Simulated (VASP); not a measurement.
Method: PBE GGA, VASP's PBE PAW potentials (set 64) (plane waves; VASP 6.6.1).

A VASP calculation is set up with these files.

POSCAR:
```
MoSe2
1.0
  1.6649040000  -2.8836990000   0.0000000000
  1.6649040000   2.8836990000   0.0000000000
  0.0000000000   0.0000000000  13.0864530000
Mo Se
2 4
Cart
  1.6649040000   0.9612349225   3.2716132500
  1.6649040000  -0.9612349225   9.8148397500
  1.6649040000   0.9612349225  11.5029921870
  1.6649040000  -0.9612349225   4.9597656870
  1.6649040000  -0.9612349225   1.5834608130
  1.6649040000   0.9612349225   8.1266873130
```

File KPOINTS:
```
kpoints
0
G
5 5 1
0 0 0
```

INCAR:
```
! general
SYSTEM =MoSe2
PREC   =Accurate
ENCUT  =300
LREAL  =.FALSE.
LASPH  =.TRUE.

! electronic loop
EDIFF  =1E-6
NELM   =100
ALGO   =Normal
LMAXMIX=4

! smearing
ISMEAR =-1
SIGMA  =0.02

! functional
GGA    =PE

! ions
ISIF   =2

! output
LWAVE  =.FALSE.
LCHARG =.FALSE.
```

POTCAR, in this order: Mo_sv Se (PBE.64 set). Program: vasp_std.

Q: What will the output report for the number of irreducible k-points (NKPTS), largest plane-wave count, number of space-group operations, FFT grid (NGX, NGY, NGZ)?

A: 
```yaml
number of irreducible k-points (NKPTS): 5
largest_plane_wave_count: 1501
number_of_space_group_operations: 24
FFT grid (NGX, NGY, NGZ): 20 × 20 × 80
```

The structure is a typed MoSe2 crystal. The cell was not relaxed at this level.
